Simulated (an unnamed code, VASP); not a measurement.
**Ta (Ta wire along [110], 4 atoms a period): VASP beside the unnamed code**

Wanted: the spread between two codes on one cell, functional and k mesh. Of the first pair: The structure shown is the start of the unnamed-code relaxation below; VASP solves that cell, so the two are compared at the walk's first step.

Program: the unnamed code. Level of theory: plane waves, with VASP 6.6.1 beside it; PBE. Results are calculated unless marked as measured.

## Step 1: The starting structure

The cell holds 4 atoms: 4 Ta. Cell: a = 8.460 Å, b = 9.148 Å, c = 4.695 Å, α = 90.0°, β = 90.0°, γ = 90.0°. Vacuum lies along a and b. The structure's axis is c.

## Step 2: unnamed code: relaxation, PBE

The unnamed code runs on its default PAW (the set named soft_2) files.

The two programs are compared at the cell with which this relaxation starts, whose forces are those of its first step.

File input.yaml:

```yaml
crystal:
  lattice:
    - [8.46, 0.0, 0.0]
    - [0.0, 9.148, 0.0]
    - [0.0, 0.0, 4.6951890271]
  atoms:
    - { symbol: Ta, position: [0.401891253, 0.371665938, 0.0] }
    - { symbol: Ta, position: [0.401891253, 0.628289737, 0.5] }
    - { symbol: Ta, position: [0.598108747, 0.371665938, 0.5] }
    - { symbol: Ta, position: [0.598108747, 0.628289737, 0.0] }
kpoints:
  mp_grid: { grid: [1, 1, 18] }
scf:
  occupations: { method: fermi_dirac, width: 0.05 }
hamiltonian:
  xc: pbe
relax:
  cell: { fix: [a, b, alpha, beta, gamma] }
  max_steps: 60
```

Launch:

```console
dft run input.yaml --threads 8 --pin off --max-ram 16384MiB --backend cpu --events-out ev --progress --plain --runs-dir out
```

Numbers of over 12 decimals in the logs are rounded to 6 here.

Log:

```text
Engine: dft, aarch64-unknown-linux-gnu
Pseudopotentials: kind: paw
Pseudopotential: Ta, paw, valence charge 13, recommended cutoff 420 eV (normal), Ta.paw
Functional definition: PBE
  parameter kappa = 0.804
  parameter beta = 0.066725
  exchange = pbe_x(kappa = kappa, mu = beta*pi^2/3)
  correlation = pbe_c(beta = beta)
Crystal: 4 atoms, lattice volume = 363.370 Å³
Basis set: ecut = 420 eV, 7085 PW (Γ), exchange–correlation on 120×128×64 points (8 copies of the dense FFT grid, shifted against one another)
Bands: 32, of which v1, the nominal top of the filled ones, is band 26 counted from 1 (25 counted from 0)
Symmetry: 8 space group operations
Space group: Pccm (ITA 49), of the structure as read, at distance tolerance 7.1e-5 Å
k-points: 10 of 18
Non-local potential: Ta, projectors of the file, l = 0: 3, l = 1: 2, l = 2: 2, l = 3: 1
PAW form: soft (Blöchl's): semilocal exchange-correlation on the pseudo side does not see the compensation charge
PAW one-centre angular grid: Ta, 590 points (default); XC on 64 Gauss nodes
Initial density: superposition of atomic densities (neutral atoms: chi_scale 0, normalization atom), corrected by the library's trained network
Initial wavefunctions: pseudopotential atomic-orbital guess
Functional: x = pbe(κ = 0.804, μ = 0.219515), c = pbe(β = 0.066725)
SCF iter   1: F=—  HF=-39715.228304 eV  |F-HF|=—  |Δ(HF+E_count)|=         —  Δρ=5.86e-3  dr2=1.96e-1  ethr=1.77e-3  ⟨swp⟩=7.4  Hψ=1383  notcnv=0
preconditioner: auto → LDOS  [metal: Δε(μ)=0.110 eV  Ē_g=2.235 eV  σ=0.050 eV  W_gap=0.50  n_scr=42 (ndim 8)  ℏωp=8.7 eV  f_vac=0.492  D(μ)=4.70/eV (n_scr^D=18)  β→1.0]
SCF iter   2: F=—  HF=-39715.208051 eV  |F-HF|=—  |Δ(HF+E_count)|=   2.03e-2  Δρ=1.84e-3  dr2=1.32e-2  ethr=3.76e-4  ⟨swp⟩=3.9  Hψ=596  notcnv=0
SCF iter   3: F=—  HF=-39715.210360 eV  |F-HF|=—  |Δ(HF+E_count)|=   2.31e-3  Δρ=8.27e-4  dr2=8.91e-3  ethr=2.53e-5  ⟨swp⟩=2.3  Hψ=595  notcnv=0
SCF iter   4: F=—  HF=-39715.209191 eV  |F-HF|=—  |Δ(HF+E_count)|=   1.17e-3  Δρ=2.12e-4  dr2=3.97e-4  ethr=1.71e-5  ⟨swp⟩=2.1  Hψ=457  notcnv=0
SCF iter   5: F=—  HF=-39715.209230 eV  |F-HF|=—  |Δ(HF+E_count)|=   3.84e-5  Δρ=5.56e-5  dr2=1.81e-5  ethr=7.63e-7  ⟨swp⟩=2.5  Hψ=580  notcnv=0
SCF iter   6: F=—  HF=-39715.209403 eV  |F-HF|=—  |Δ(HF+E_count)|=   1.73e-4  Δρ=1.33e-5  dr2=8.51e-7  ethr=3.49e-8  ⟨swp⟩=2.6  Hψ=515  notcnv=0
SCF iter   7: F=—  HF=-39715.209404 eV  |F-HF|=—  |Δ(HF+E_count)|=   1.24e-6  Δρ=4.26e-6  dr2=1.38e-7  ethr=1.92e-10  ⟨swp⟩=6.6  Hψ=1366  notcnv=0
SCF iter   8: F=-39715.209404 eV  HF=-39715.209404 eV  |F-HF|=9.62e-9  |Δ(HF+E_count)|=   2.98e-8  Δρ=1.59e-6  dr2=2.25e-8  ethr=1.92e-10  ⟨swp⟩=5.5  Hψ=1231  notcnv=0
SCF 1 converged in 8 iterations: F = -39715.209404 eV  dr2 = 2.25e-8
  greatest PAW one-centre occupation: 0.999 electrons in one spin orbital (limit 2), on the Ta atom at site 3 (counted from 0), in its partial waves of l = 0
relax step   1: F+E_penalty+E_count = -39715.20940403 eV  Δ(F+E_penalty+E_count) = +0.000e0 eV  max|allowed force component| = 3.138e0 eV/Å  Δτ_max = 0.0000 Å  P = -5.946 GPa  Ω = 363.370 Å³  fix = [a, b, alpha, beta, gamma]  reactions: a -2.484, b -6.219 GPa  (8 SCF iters, dr2 threshold 1.00e-7 eV, accepted)
[...]
relax step  14: F+E_penalty+E_count = -39721.05689854 eV  Δ(F+E_penalty+E_count) = -1.119e-2 eV  max|allowed force component| = 7.669e-2 eV/Å  Δτ_max = 0.0242 Å  P = +0.250 GPa  Ω = 245.613 Å³  energy of the carried Pulay correction = +7.756e-3 eV  fix = [a, b, alpha, beta, gamma]  reactions: a +0.602, b +0.479 GPa  (11 SCF iters, accepted)
[...]
relax step  15: F+E_penalty+E_count = -39721.05958250 eV  Δ(F+E_penalty+E_count) = -2.684e-3 eV  max|allowed force component| = 3.119e-2 eV/Å  Δτ_max = 0.0092 Å  P = +0.208 GPa  Ω = 243.822 Å³  energy of the carried Pulay correction = +7.897e-3 eV  fix = [a, b, alpha, beta, gamma]  reactions: a +0.345, b +0.192 GPa  (7 SCF iters, dr2 threshold 3.68e-7 eV, accepted)
[...]
relax step  16: F+E_penalty+E_count = -39721.05986361 eV  Δ(F+E_penalty+E_count) = -2.811e-4 eV  max|allowed force component| = 2.936e-3 eV/Å  Δτ_max = 0.0023 Å  P = +0.224 GPa  Ω = 244.249 Å³  energy of the carried Pulay correction = +7.864e-3 eV  fix = [a, b, alpha, beta, gamma]  reactions: a +0.412, b +0.268 GPa  (6 SCF iters, dr2 threshold 6.08e-8 eV, accepted)
[...]
relax step  17: F+E_penalty+E_count = -39721.05784455 eV  Δ(F+E_penalty+E_count) = +2.019e-3 eV  max|allowed force component| = 2.498e-3 eV/Å  Δτ_max = 0.0000 Å  P = +0.218 GPa  Ω = 244.249 Å³  fix = [a, b, alpha, beta, gamma]  reactions: a +0.409, b +0.264 GPa  stress off target by 1.94e-2 GPa on what of the cell is left free  SCF on the basis re-selected at this cell (its energy is not comparable with the rows above)  (6 SCF iters)
basis re-selected at this cell: Δ(F+E_penalty+E_count) = +2.019e-3 eV, ΔP = -0.006 GPa vs the last step (what re-selecting the basis moved, of the pressure what is left beyond the Pulay correction that the steps carried, after the strain that the cell walked since its last selection, with what the two solves' SCF thresholds leave and, on support functions, any second-order correction that the steps lacked; it is no measure of the basis error at this ecutwfc). The dense FFT grid was sized anew with the basis: this SCF ran on 60×64×24 points, the steps before it on 60×64×32, so part of this shift can come from that change (see relax.cell in the input reference). [rest of the remark cut]
SCF converged after 6 iterations
Free energy (F): -39721.057845 eV
Harris-Foulkes:  -39721.057845 eV  (|F-HF|=0.00e0)
Internal energy: -39721.021176 eV  (E = F + TS)
E sigma→0 (E₀):  -39721.039510 eV
Entropy (-TS):   -0.036668 eV (-9.167 meV/atom)
Fermi energy:    3.617967 eV
--- Per-component energies (eV) ---
  E_band       = -1217.305493
  E_kinetic    = 1458.424028
  E_local      = -11657.141778  (includes V_loc(G=0)·N_el)
  E_nonlocal   = 66.816543
  E_hartree    = 5086.425688
  E_xc         = -866.671195
  E_vxc        = -806.518038  (∫ρ·V_xc dr)
  E_paw        = -33587.222153  (= ΣΔE_a)
  E_vpaw       = -451.738393  (= ΣTr[D̂ρ^β])
  E_aug_tail   = 0.000593  (compensation charges beyond the density's cutoff)
  E_ewald      = -221.652903
  E_smearing   = -0.036668  (= −TS)
  E_closure    = -0.000000  (closes the sum)
  Σ components = -39721.057845   (vs F -39721.057845, Δ=0.00e0)
--- Forces (eV/Å), atoms counted from 1 ---
  atom   1  Ta     0.00159932     0.00249839    -0.00000000
  atom   2  Ta     0.00159932    -0.00249839    -0.00000000
  atom   3  Ta    -0.00159932     0.00249839     0.00000000
  atom   4  Ta    -0.00159932    -0.00249839     0.00000000
  max |Σ_I F_I| component: 0.00e0 eV/Å
--- Stress (GPa, compression-positive) ---
        0.408770      -0.000000      -0.000000
       -0.000000       0.264222       0.000000
       -0.000000       0.000000      -0.019436
  P = ⅓ Tr σ = 0.2179 GPa (2.179 kbar)
--- Relaxed structure (16 steps of the walk, 14 accepted, 1 SCFs on fresh bases) ---
  F+E_penalty+E_count = -39721.05784455 eV   max|allowed force component| = 2.498e-3 eV/Å   (the final SCF, on the basis selected at the relaxed cell)
  cell:  # Å, volume = 244.2490 Å³
    - [8.46, 0, 0]
    - [0, 9.148, 0]
    - [0, 0, 3.155995]
  atoms:
    - { symbol: Ta, position: [0.374745, 0.384383, 0] }
    - { symbol: Ta, position: [0.374745, 0.615573, 0.5] }
    - { symbol: Ta, position: [0.625255, 0.384383, 0.5] }
    - { symbol: Ta, position: [0.625255, 0.615573, 0.0] }
```

Elapsed: 14 s, on 8 threads of Arm Neoverse V2, shared host; peak memory 0.89 GiB.

In the SCF lines HF is the Harris–Foulkes energy and dr2 the Hartree energy of the density residual, in eV; the loop may stop once dr2 is under the threshold and the program's other checks hold. Hψ counts applications of the Hamiltonian.

## Step 3: VASP: single point, PBE, start cell, pair 1

The same cell, functional, mesh and smearing now go to VASP, with its own data sets.

Lines of VASP's logs that name or quote its potential files are left out.

File INCAR:

```
SYSTEM = Ta
PREC = Accurate
ENCUT = 400
EDIFF = 1E-06
NELM = 120
ISMEAR = -1
SIGMA = 0.05
LREAL = .FALSE.
ALGO = Normal
GGA = PE
NBANDS = 28
LASPH = .TRUE.
LORBIT = 11
LWAVE = .FALSE.
LCHARG = .FALSE.
ISIF = 2
GGA_COMPAT = .FALSE.
KPAR = 2
```

File POSCAR:

```
Ta
1.0
    8.4600000000      0.0000000000      0.0000000000
    0.0000000000      9.1480000000      0.0000000000
    0.0000000000      0.0000000000      4.6951890000
Ta
4
Direct
    0.4018912530      0.3716659379      0.0000000000
    0.4018912530      0.6282897901      0.5000001065
    0.5981087470      0.3716659379      0.5000001065
    0.5981087470      0.6282897901      0.0000000000
```

File KPOINTS:

```
Automatic mesh
0
Gamma
1 1 18
0 0 0
```

PAW data sets: Ta_pv (PBE family, release 64).

Launch:

```console
mpirun -np 2 vasp_std
```

Log:

```text
[banner, memory and clock lines left out]
running    2 mpi-ranks, on    1 nodes
 distrk:  each k-point on    1 cores,    2 groups
 distr:  one band on    1 cores,    1 groups

 POSCAR found type information on POSCAR Ta
 POSCAR found :  1 types and       4 ions
 LDA part: xc-table for (Slater+PW92), standard interpolation
 POSCAR, INCAR and KPOINTS ok, starting setup
 FFT: planning ... GRIDC
 FFT: planning ... GRID_SOFT
 FFT: planning ... GRID
 WAVECAR not read
 entering main loop
       N       E                     dE             d eps       ncg     rms          rms(c)
DAV:   1     0.206542592777E+03    0.20654E+03   -0.21021E+04   792   0.102E+03
DAV:   2    -0.210043964111E+02   -0.22755E+03   -0.22298E+03   708   0.255E+02
DAV:   3    -0.371276084896E+02   -0.16123E+02   -0.15355E+02   792   0.493E+01
DAV:   4    -0.381661655147E+02   -0.10386E+01   -0.99292E+00   804   0.917E+00
DAV:   5    -0.382099343510E+02   -0.43769E-01   -0.42896E-01   824   0.167E+00    0.147E+01
DAV:   6    -0.341998250354E+02    0.40101E+01   -0.92229E+00   620   0.153E+01    0.602E+00
DAV:   7    -0.335278584864E+02    0.67197E+00   -0.39502E+00   760   0.825E+00    0.132E+00
DAV:   8    -0.335149301053E+02    0.12928E-01   -0.32445E-01   744   0.339E+00    0.490E-01
DAV:   9    -0.335076611936E+02    0.72689E-02   -0.52736E-02   800   0.982E-01    0.302E-01
DAV:  10    -0.335100196489E+02   -0.23585E-02   -0.13105E-02   888   0.426E-01    0.123E-01
DAV:  11    -0.335123923934E+02   -0.23727E-02   -0.22061E-03   728   0.249E-01    0.805E-02
DAV:  12    -0.335146853062E+02   -0.22929E-02   -0.10833E-03   712   0.157E-01    0.408E-02
DAV:  13    -0.335157576299E+02   -0.10723E-02   -0.50000E-04   680   0.110E-01    0.185E-02
DAV:  14    -0.335160616689E+02   -0.30404E-03   -0.15877E-04   680   0.528E-02    0.859E-03
DAV:  15    -0.335160787130E+02   -0.17044E-04   -0.34853E-05   784   0.222E-02    0.316E-03
DAV:  16    -0.335160802132E+02   -0.15002E-05   -0.45069E-06   596   0.960E-03    0.188E-03
DAV:  17    -0.335160805572E+02   -0.34402E-06   -0.80591E-07   512   0.413E-03
   1 F= -.33516081E+02 E0= -.33494025E+02  d E =-.441108E-01
```

(Part 1 of 2 ends here.)

[Lines on the potential files, build, host, timing and source positions are cut from VASP's logs without a mark.]

[Logs are printed without paths, hosts, clocks, repeated set-up lines and the standing remarks that a program may print on its own settings, such as how far it seeks lower states.]

[Hosts, paths, dates, database ids (printed as entryN), source tags and the programs' standing remarks are cut or masked in the printed files.]

[VASP runs that did not converge can be left out without a line of their own.]
